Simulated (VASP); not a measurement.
## Bi2Ir2O7: structure and properties in VASP

What structure does Bi2Ir2O7 take at this level, and what are its properties? The steps: full relaxation (PBEsol), single point with fields (PBEsol), band structure (PBEsol), density of states (PBEsol), core levels (PBEsol), independent-particle dielectric function (PBEsol), volume scan with PBEsol and fit for PBEsol. The start is a computed cell from the Materials Project.

Program: VASP 6.6.1. Level of theory: PBEsol, no spin polarisation; plane waves and PAW (Bi_d, Ir, O). Results are calculated unless marked as measured.

## (1) The starting structure

Before any relaxation, the start is as follows. The structure is cubic, space group Fd-3m (No. 227). Conventional cell: a = 10.345 Å, b = 10.345 Å, c = 10.345 Å, α = 90.00°, β = 90.00°, γ = 90.00°. Bi has 8 O at 2.24 to 2.52 Å nearest. Ir has 6 O at 2.02 Å nearest. Nearest to O lie 2 Ir at 2.02 Å and 2 Bi at 2.52 Å. Nearest to O lie 4 Bi at 2.24 Å. Farther neighbours and most contacts between anions are not listed.

## (2) Full relaxation (PBEsol)

The start need not lie at this functional's minimum. ISIF = 3 frees volume, shape and positions, and EDIFFG sets the threshold on forces and stress at which the search stops. PBEsol restores the gradient expansion of exchange and is tuned for the cells of solids.

The input, INCAR:

```
SYSTEM = Bi2Ir2O7
PREC = Accurate
ENCUT = 520
EDIFF = 1E-06
NELM = 100
ISMEAR = 0
SIGMA = 0.05
LREAL = Auto
ALGO = Fast
GGA = PS
NBANDS = 112
LASPH = .TRUE.
LORBIT = 11
LWAVE = .FALSE.
LCHARG = .FALSE.
KPAR = 8
IBRION = 2
NSW = 60
ISIF = 3
EDIFFG = -0.01
```

The input, POSCAR:

```
Bi2Ir2O7
1.0
    0.0000000000      5.1724551700      5.1724551700
    5.1724551700      0.0000000000      5.1724551700
    5.1724551700      5.1724551700      0.0000000000
Bi Ir O
4 4 14
Direct
    0.1250000000      0.6250000000      0.6250000000
    0.6250000000      0.1250000000      0.6250000000
    0.6250000000      0.6250000000      0.1250000000
    0.6250000000      0.6250000000      0.6250000000
    0.6250000000      0.1250000000      0.1250000000
    0.1250000000      0.6250000000      0.1250000000
    0.1250000000      0.1250000000      0.6250000000
    0.1250000000      0.1250000000      0.1250000000
    0.2071724800      0.2071724800      0.7928275200
    0.7928275200      0.7928275200      0.2071724800
    0.2071724800      0.7928275200      0.2071724800
    0.7928275200      0.2071724800      0.7928275200
    0.7928275200      0.2071724800      0.2071724800
    0.2071724800      0.7928275200      0.7928275200
    0.0428275200      0.0428275200      0.4571724800
    0.4571724800      0.4571724800      0.0428275200
    0.0428275200      0.4571724800      0.0428275200
    0.4571724800      0.0428275200      0.4571724800
    0.4571724800      0.0428275200      0.0428275200
    0.0428275200      0.4571724800      0.4571724800
    0.7500000000      0.7500000000      0.7500000000
    0.5000000000      0.5000000000      0.5000000000
```

The input, KPOINTS:

```
Automatic mesh
0
Gamma
4 4 4
0 0 0
```

PAW data sets: Bi_d, Ir and O (PBE family, release 64).

Launch:

```
> mpirun -np 8 vasp_std
```

What it wrote:

```text
[banner, memory and clock lines left out]
running    8 mpi-ranks, on    1 nodes
 distrk:  each k-point on    1 cores,    8 groups
 distr:  one band on    1 cores,    1 groups

 POSCAR found type information on POSCAR BiIrO
 POSCAR found :  3 types and      22 ions
|                                                                             |
|           W    W    AA    RRRRR   N    N  II  N    N   GGGG   !!!           |
|           W    W   A  A   R    R  NN   N  II  NN   N  G    G  !!!           |
|           W    W  A    A  R    R  N N  N  II  N N  N  G       !!!           |
|           W WW W  AAAAAA  RRRRR   N  N N  II  N  N N  G  GGG   !            |
|           WW  WW  A    A  R   R   N   NN  II  N   NN  G    G                |
|           W    W  A    A  R    R  N    N  II  N    N   GGGG   !!!           |
|                                                                             |
|     For optimal performance we recommend to set                             |
|       NCORE = 2 up to number-of-cores-per-socket                            |
|     NCORE specifies how many cores store one orbital (NPAR=cpu/NCORE).      |
|     This setting can greatly improve the performance of VASP for DFT.       |
|     The default, NCORE=1 might be grossly inefficient on modern             |
|     multi-core architectures or massively parallel machines. Do your        |
|     Unfortunately you need to use the default for GW and RPA                |
|     calculations (for HF NCORE is supported but not extensively tested      |
|     yet).                                                                   |
|                                                                             |

|                                                                             |
|               ----> ADVICE to this user running VASP <----                  |
|                                                                             |
|     You enforced a specific xc type in the INCAR file but a different       |
|     [... a line on the potential file left out ...]
|     I HOPE YOU KNOW WHAT YOU ARE DOING!                                     |
|                                                                             |

 LDA part: xc-table for (Slater+PW92), standard interpolation
 POSCAR, INCAR and KPOINTS ok, starting setup
 FFT: planning ... GRIDC
 FFT: planning ... GRID_SOFT
 FFT: planning ... GRID
 WAVECAR not read
 entering main loop
       N       E                     dE             d eps       ncg     rms          rms(c)
DAV:   1     0.273216305965E+04    0.27322E+04   -0.83570E+04  1792   0.190E+03
DAV:   2     0.369732233809E+03   -0.23624E+04   -0.22684E+04  1792   0.574E+02
DAV:   3    -0.126115016320E+03   -0.49585E+03   -0.45803E+03  2024   0.257E+02
DAV:   4    -0.175025019022E+03   -0.48910E+02   -0.47562E+02  2160   0.822E+01
DAV:   5    -0.176891254085E+03   -0.18662E+01   -0.18487E+01  2408   0.161E+01    0.636E+01
RMM:   6    -0.155121199550E+03    0.21770E+02   -0.99739E+01  2078   0.281E+01    0.356E+01
RMM:   7    -0.153011742942E+03    0.21095E+01   -0.10304E+01  1882   0.137E+01    0.161E+01
RMM:   8    -0.152858976334E+03    0.15277E+00   -0.31601E+00  2192   0.530E+00    0.524E+00
RMM:   9    -0.152899523080E+03   -0.40547E-01   -0.75072E-01  2342   0.269E+00    0.565E-01
RMM:  10    -0.152910794872E+03   -0.11272E-01   -0.17335E-01  2537   0.120E+00    0.391E-01
RMM:  11    -0.152912286286E+03   -0.14914E-02   -0.25259E-02  2420   0.554E-01    0.206E-01
RMM:  12    -0.152912859720E+03   -0.57343E-03   -0.77391E-03  2694   0.240E-01    0.654E-02
RMM:  13    -0.152912967491E+03   -0.10777E-03   -0.12125E-03  2726   0.939E-02    0.280E-02
RMM:  14    -0.152912994248E+03   -0.26756E-04   -0.28006E-04  2819   0.388E-02    0.993E-03
RMM:  15    -0.152913000682E+03   -0.64341E-05   -0.57074E-05  2421   0.184E-02    0.986E-03
RMM:  16    -0.152913001591E+03   -0.90951E-06   -0.20730E-05  2054   0.107E-02    0.308E-03
RMM:  17    -0.152913002023E+03   -0.43235E-06   -0.48581E-06  1379   0.567E-03
   1 F= -.15291300E+03 E0= -.15290221E+03  d E =-.152913E+03
 curvature:   0.00 expect dE= 0.000E+00 dE for cont linesearch  0.000E+00
 trial: gam= 0.00000 g(F)=  0.158E-01 g(S)=  0.711E-01 ort = 0.000E+00 (trialstep = 0.100E+01)
 search vector abs. value=  0.869E-01
 bond charge predicted
       N       E                     dE             d eps       ncg     rms          rms(c)
DAV:   1    -0.153493006197E+03   -0.58000E+00   -0.22184E+01  2424   0.265E+01    0.561E+00
RMM:   2    -0.152964923519E+03    0.52808E+00   -0.11308E+00  1924   0.523E+00    0.335E+00
RMM:   3    -0.152895500278E+03    0.69423E-01   -0.61037E-01  2013   0.347E+00    0.107E+00
RMM:   4    -0.152895485709E+03    0.14569E-04   -0.71776E-02  2184   0.128E+00    0.570E-01
RMM:   5    -0.152897262652E+03   -0.17769E-02   -0.20975E-02  2313   0.551E-01    0.276E-01
RMM:   6    -0.152897496675E+03   -0.23402E-03   -0.35326E-03  2622   0.229E-01    0.268E-01
RMM:   7    -0.152897485447E+03    0.11227E-04   -0.47250E-04  2549   0.934E-02    0.153E-01
RMM:   8    -0.152897481360E+03    0.40872E-05   -0.20438E-04  2354   0.486E-02    0.302E-02
RMM:   9    -0.152897487437E+03   -0.60773E-05   -0.51713E-05  2549   0.243E-02    0.156E-02
RMM:  10    -0.152897490151E+03   -0.27131E-05   -0.10928E-05  2078   0.118E-02    0.297E-03
RMM:  11    -0.152897490482E+03   -0.33122E-06   -0.26264E-06  1187   0.566E-03
   2 F= -.15289749E+03 E0= -.15288641E+03  d E =0.155115E-01
[...]
3 F= -.15293178E+03 E0= -.15292087E+03  d E =-.187824E-01
[...]
4 F= -.15293476E+03 E0= -.15292369E+03  d E =-.297357E-02
 trial-energy change:   -0.002974  1 .order   -0.002926   -0.003944   -0.001908
 step:   1.5503(harm=  1.7140)  dis= 0.00655  next Energy=  -152.935496 (dE=-0.371E-02)
 bond charge predicted
       N       E                     dE             d eps       ncg     rms          rms(c)
DAV:   1    -0.152935464638E+03   -0.70659E-03   -0.54455E-01  1904   0.273E+00    0.273E-01
RMM:   2    -0.152935605564E+03   -0.14093E-03   -0.12973E-02  1970   0.465E-01    0.119E-01
RMM:   3    -0.152935619513E+03   -0.13949E-04   -0.21746E-03  2147   0.226E-01    0.551E-02
RMM:   4    -0.152935648891E+03   -0.29378E-04   -0.52931E-04  2418   0.849E-02    0.270E-02
RMM:   5    -0.152935646306E+03    0.25847E-05   -0.93913E-05  2377   0.399E-02    0.144E-02
RMM:   6    -0.152935646780E+03   -0.47404E-06   -0.21873E-05  2386   0.173E-02    0.648E-03
RMM:   7    -0.152935646753E+03    0.27343E-07   -0.60646E-06  1463   0.839E-03
   5 F= -.15293565E+03 E0= -.15292446E+03  d E =-.386235E-02
 curvature:  -0.86 expect dE=-0.363E-04 dE for cont linesearch -0.363E-04
 trial: gam=-0.08597 g(F)=  0.401E-04 g(S)=  0.199E-05 ort = 0.443E-03 (trialstep = 0.102E+01)
 search vector abs. value=  0.385E-06
 reached required accuracy - stopping structural energy minimisation
```

Wall time 2.8 min (8 MPI ranks of Intel Xeon 6975P-C (Granite Rapids), shared host); peak memory 4.5 GiB.

The logs omit lines about the potential files and the build; timing stands in the text.

From OUTCAR (step 2):

```text
ion  position               nearest neighbor table
   1  0.125  0.625  0.625-  21 2.24  22 2.24  14 2.52  15 2.52  17 2.52  20 2.52   9 2.52  11 2.52
                             7 3.66   4 3.66   6 3.66   3 3.66   6 3.66   8 3.66   2 3.66   7 3.66
   2  0.625  0.125  0.625-  21 2.24  22 2.24  13 2.52  15 2.52  18 2.52  19 2.52   9 2.52  12 2.52
                             7 3.66   4 3.66   5 3.66   3 3.66   5 3.66   8 3.66   1 3.66   3 3.66
   3  0.625  0.625  0.125-  21 2.24  22 2.24  13 2.52  16 2.52  17 2.52  19 2.52  10 2.52  11 2.52
                             6 3.66   4 3.66   5 3.66   1 3.66   2 3.66   4 3.66   2 3.66   5 3.66
   4  0.625  0.625  0.625-  21 2.24  22 2.24  14 2.52  16 2.52  18 2.52  20 2.52  10 2.52  12 2.52
                             3 3.66   1 3.66   2 3.66   3 3.66   5 3.66   6 3.66   2 3.66   5 3.66
   5  0.625  0.125  0.125-  10 2.02  12 2.02  13 2.02  16 2.02  18 2.02  19 2.02   2 3.66   3 3.66
                             2 3.66   4 3.66   3 3.66   4 3.66
   6  0.125  0.625  0.125-  10 2.02  11 2.02  14 2.02  16 2.02  17 2.02  20 2.02   1 3.66   3 3.66
                             1 3.66   4 3.66   3 3.66   4 3.66
   7  0.125  0.125  0.625-   9 2.02  12 2.02  14 2.02  15 2.02  18 2.02  20 2.02   1 3.66   2 3.66
                             1 3.66   4 3.66   2 3.66   4 3.66
   8  0.125  0.125  0.125-   9 2.02  11 2.02  13 2.02  15 2.02  17 2.02  19 2.02   1 3.66   2 3.66
                             1 3.66   3 3.66   2 3.66   3 3.66
   9  0.207  0.207  0.793-   7 2.02   8 2.02   1 2.52   2 2.52
  10  0.793  0.793  0.207-   5 2.02   6 2.02   3 2.52   4 2.52
  11  0.207  0.793  0.207-   6 2.02   8 2.02   1 2.52   3 2.52
  12  0.793  0.207  0.793-   5 2.02   7 2.02   2 2.52   4 2.52
  13  0.793  0.207  0.207-   5 2.02   8 2.02   2 2.52   3 2.52
  14  0.207  0.793  0.793-   6 2.02   7 2.02   1 2.52   4 2.52
  15  0.043  0.043  0.457-   7 2.02   8 2.02   1 2.52   2 2.52
  16  0.457  0.457  0.043-   5 2.02   6 2.02   3 2.52   4 2.52
  17  0.043  0.457  0.043-   6 2.02   8 2.02   1 2.52   3 2.52
  18  0.457  0.043  0.457-   5 2.02   7 2.02   2 2.52   4 2.52
  19  0.457  0.043  0.043-   5 2.02   8 2.02   2 2.52   3 2.52
  20  0.043  0.457  0.457-   6 2.02   7 2.02   1 2.52   4 2.52
  21  0.750  0.750  0.750-   4 2.24   2 2.24   3 2.24   1 2.24
  22  0.500  0.500  0.500-   4 2.24   2 2.24   3 2.24   1 2.24

  LATTYP: Found a face centered cubic cell.
 ALAT       =    10.3449103400

 Subroutine GETGRP returns: Found 48 space group operations
 (whereof 24 operations were pure point group operations)

The static configuration has the point symmetry T_d .
 The point group associated with its full space group is O_h .

 Found      8 irreducible k-points:

   k-points           NKPTS =      8   k-points in BZ     NKDIM =      8   number of bands    NBANDS=    112

   dimension x,y,z NGX =    54 NGY =   54 NGZ =   54
   dimension x,y,z NGXF=   108 NGYF=  108 NGZF=  108

   ENCUT  =  520.0 eV  38.22 Ry    6.18 a.u.  13.60 13.60 13.60*2*pi/ulx,y,z

   NELECT =     180.0000    total number of electrons

 k-points in reciprocal lattice and weights: Automatic mesh
   0.00000000  0.00000000  0.00000000       0.016
   0.25000000  0.00000000  0.00000000       0.125
   0.50000000  0.00000000  0.00000000       0.062
   0.25000000  0.25000000  0.00000000       0.094
   0.50000000  0.25000000  0.00000000       0.375
  -0.25000000  0.25000000  0.00000000       0.188
   0.50000000  0.50000000  0.00000000       0.047
  -0.25000000  0.50000000  0.25000000       0.094

 average (electrostatic) potential at core
       1-103.7833       2-103.7833       3-103.7833       4-103.7833       5 -51.7531
       6 -51.7531       7 -51.7531       8 -51.7531       9 -68.8196      10 -68.8196
      11 -68.8196      12 -68.8196      13 -68.8196      14 -68.8196      15 -68.8196
      16 -68.8196      17 -68.8196      18 -68.8196      19 -68.8196      20 -68.8196
      21 -68.7438      22 -68.7438

 E-fermi :   7.2169

 k-point     1 :       0.0000    0.0000    0.0000
  band No.  band energies     occupation
    ...
     85       5.7817      2.00000
     86       6.5557      2.00000
     87       6.5557      2.00000
     88       6.5557      2.00000
     89       6.9178      2.00000
     90       8.0593      0.00000
     91       8.0593      0.00000
     92       8.0593      0.00000
     93       8.9279      0.00000
     94       9.5115      0.00000
    ...

 k-point     2 :       0.2500    0.0000    0.0000
  band No.  band energies     occupation
    ...
     85       6.0842      2.00000
     86       6.1955      2.00000
     87       6.4964      2.00000
     88       6.4964      2.00000
     89       7.0286      2.00000
     90       7.7258      0.00000
     91       7.7258      0.00000
     92       7.9097      0.00000
     93       9.0942      0.00000
     94       9.4530      0.00000
    ...

 k-point     3 :       0.5000    0.0000    0.0000
  band No.  band energies     occupation
    ...
     87       6.6029      2.00000
     88       6.6029      2.00000
     89       7.1092      1.99770
     90       7.2176      0.98443
     91       7.2176      0.98381
     92       7.6957      0.00000
     93       8.8892      0.00000
     94       9.3829      0.00000
     95       9.3829      0.00000
     96       9.7439      0.00000
    ...

  Total        0.0174078      0.0174078      0.0174078     -0.0000000     -0.0000000     -0.0000000
  in kB        0.1015115      0.1015115      0.1015115     -0.0000000     -0.0000000     -0.0000000
  external PRESSURE =       0.1015115 kB  Pullay stress =       0.0000000 kB

  energy-cutoff  :      520.00
  volume of cell :      274.75
      direct lattice vectors                 reciprocal lattice vectors
     0.000000000  5.159840579  5.159840579    -0.096902219  0.096902219  0.096902219
     5.159840579  0.000000000  5.159840579     0.096902219 -0.096902219  0.096902219
     5.159840579  5.159840579 -0.000000000     0.096902219  0.096902219 -0.096902219

 POSITION                                       TOTAL-FORCE (eV/Angst)
 -----------------------------------------------------------------------------------
      6.44980      3.86988      3.86988         0.000000      0.000000      0.000000
      3.86988      6.44980      3.86988         0.000000      0.000000      0.000000
      3.86988      3.86988      6.44980         0.000000      0.000000      0.000000
      6.44980      6.44980      6.44980         0.000000      0.000000      0.000000
      1.28996      3.86988      3.86988         0.000000      0.000000      0.000000
      3.86988      1.28996      3.86988         0.000000      0.000000      0.000000
      3.86988      3.86988      1.28996         0.000000      0.000000      0.000000
      1.28996      1.28996      1.28996         0.000000      0.000000      0.000000
      5.15984      5.15984      2.12806         0.000000      0.000000     -0.008327
      5.15984      5.15984      8.19162         0.000000      0.000000      0.008327
      5.15984      2.12806      5.15984         0.000000     -0.008327      0.000000
      5.15984      8.19162      5.15984         0.000000      0.008327      0.000000
      2.12806      5.15984      5.15984        -0.008327      0.000000      0.000000
      8.19162      5.15984      5.15984         0.008327      0.000000      0.000000
      2.57992      2.57992      0.45186         0.000000      0.000000      0.008327
      2.57992      2.57992      4.70798         0.000000      0.000000     -0.008327
      2.57992      0.45186      2.57992         0.000000      0.008327      0.000000
      2.57992      4.70798      2.57992         0.000000     -0.008327      0.000000
      0.45186      2.57992      2.57992         0.008327      0.000000      0.000000
      4.70798      2.57992      2.57992        -0.008327      0.000000      0.000000
      7.73976      7.73976      7.73976         0.000000      0.000000      0.000000
      5.15984      5.15984      5.15984         0.000000      0.000000      0.000000
 -----------------------------------------------------------------------------------
    total drift:                               -0.000000     -0.000000     -0.000000

  FREE ENERGIE OF THE ION-ELECTRON SYSTEM (eV)
  ---------------------------------------------------
  free  energy   TOTEN  =      -152.9356467528 eV

  energy  without entropy=     -152.9132741976  energy(sigma->0) =     -152.92446048

 reached required accuracy - stopping structural energy minimisation

 total charge
# of ion       s       p       d       tot
------------------------------------------
    1        1.654   0.868  10.040  12.562
    2        1.654   0.868  10.040  12.562
    3        1.654   0.868  10.040  12.562
    4        1.654   0.868  10.040  12.562
    5        0.601   0.796   6.874   8.270
    6        0.601   0.796   6.874   8.270
    7        0.601   0.796   6.874   8.270
    8        0.601   0.796   6.874   8.270
    9        1.559   3.393   0.000   4.952
   10        1.559   3.393   0.000   4.952
   11        1.559   3.393   0.000   4.952
   12        1.559   3.393   0.000   4.952
   13        1.559   3.393   0.000   4.952
   14        1.559   3.393   0.000   4.952
   15        1.559   3.393   0.000   4.952
   16        1.559   3.393   0.000   4.952
   17        1.559   3.393   0.000   4.952
   18        1.559   3.393   0.000   4.952
   19        1.559   3.393   0.000   4.952
   20        1.559   3.393   0.000   4.952
   21        1.585   3.452   0.000   5.037
   22        1.585   3.452   0.000   5.037
--------------------------------------------------
tot         30.893  54.279  67.657 152.829

[... 3 further parts left out ...]
```

CONTCAR:

```
Bi2Ir2O7
   1.00000000000000
     0.0000000000000000    5.1598405794456834    5.1598405794456834
     5.1598405794456834    0.0000000000000000    5.1598405794456834
     5.1598405794456834    5.1598405794456834   -0.0000000000000000
  Bi              Ir              O
     4     4    14
Direct
     0.1250000000000000    0.6250000000000000    0.6250000000000000
     0.6250000000000000    0.1250000000000000    0.6250000000000000
     0.6250000000000000    0.6250000000000000    0.1250000000000000
     0.6250000000000000    0.6250000000000000    0.6250000000000000
     0.6250000000000000    0.1250000000000000    0.1250000000000000
     0.1250000000000000    0.6250000000000000    0.1250000000000000
     0.1250000000000000    0.1250000000000000    0.6250000000000000
     0.1250000000000000    0.1250000000000000    0.1250000000000000
     0.2062134534680847    0.2062134534680847    0.7937865465319153
     0.7937865465319153    0.7937865465319153    0.2062134534680847
     0.2062134534680847    0.7937865465319153    0.2062134534680847
     0.7937865465319153    0.2062134534680847    0.7937865465319153
     0.7937865465319153    0.2062134534680847    0.2062134534680847
     0.2062134534680847    0.7937865465319153    0.7937865465319153
     0.0437865465319153    0.0437865465319153    0.4562134534680847
     0.4562134534680847    0.4562134534680847    0.0437865465319153
     0.0437865465319153    0.4562134534680847    0.0437865465319153
     0.4562134534680847    0.0437865465319153    0.4562134534680847
     0.4562134534680847    0.0437865465319153    0.0437865465319153
     0.0437865465319153    0.4562134534680847    0.4562134534680847
     0.7500000000000000    0.7500000000000000    0.7500000000000000
     0.5000000000000000    0.5000000000000000    0.5000000000000000
```

This run has no spin polarisation, although Ir can carry a moment. The k-mesh is coarse for a metal. The PAW data sets were made with PBE, which is usual practice but a small mismatch for other functionals. The run keeps the 48 symmetry operations of its start, so it cannot find a distortion of lower symmetry.

(Continued in part 2 of 7.)

[Lines on the potential files, build, host, timing and source positions are cut from VASP's logs without a mark.]

[Logs are printed without paths, hosts, clocks, repeated set-up lines and the standing remarks that a program may print on its own settings, such as how far it seeks lower states.]

[Hosts, paths, dates, database ids (printed as entryN), source tags and the programs' standing remarks are cut or masked in the printed files.]

[A measured line is paired with the nearest computed mode of its activity, which favours agreement.]

[In band tables of VASP the shares of atoms and orbitals are scaled to a sum of 1 inside the atoms' spheres.]
